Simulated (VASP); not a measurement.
The system is BaOsF3.

```xyz
5
Lattice="4.0751 0.0000 0.0000 0.0000 4.0751 0.0000 0.0000 0.0000 4.0751" Properties=species:S:1:pos:R:3 pbc="T T T"
Os    0.0000    0.0000    0.0000
Ba    2.0375    2.0375    2.0375
F     2.0375    0.0000    0.0000
F     0.0000    2.0375    0.0000
F     0.0000    0.0000    2.0375
```

The cell was built by a generator and needn't be a form met in nature.

Base run:

| Quantity | Value |
| --- | --- |
| Program | VASP 6.6.1 |
| Functional | r2SCAN |
| Potentials or basis | VASP PAW PBE potentials, release 64 (Os, Ba_sv, F) |
| Cutoff | 520 eV |
| k mesh | 5 × 5 × 5 |
| Occupations | gaussian, width 0.0264 eV |
| Spin | no spin polarisation |

Its results: band gap on the k mesh none (metal or under the smearing width); pressure 30.4 GPa.

The run is repeated on the same cell with these changes: spin from no spin polarisation to collinear spin, typed start; further incar settings from ALGO = Normal; EDIFF = 1e-07; NBANDS = 28 to ALGO = Normal; EDIFF = 1e-07; NBANDS = 32. What comes out?

Band gap on the k mesh none (metal or under the smearing width); pressure 30.4 GPa; net moment 0.20 μB per cell; site moments Os +0.23; Ba -0.02; F -0.00 μB.

Caveats: the pressure on the cell as given is tens of GPa; the PAW data sets were made with another functional, which shifts forces and pressure a little; an odd number of electrons without spin polarisation forces a metal (some runs); a magnetic or distorted state may lie lower (some runs).

Run times: of two timed runs behind this (r2SCAN single point; inputs of 5 atoms), the shorter took 71 s of wall time and the longer 2.3 min, on one MPI rank of Intel Xeon Platinum 8259CL (Skylake/Cascade Lake). Launch command: `mpirun -np 1 vasp_std > vasp.out`. The hosts were shared with other jobs.
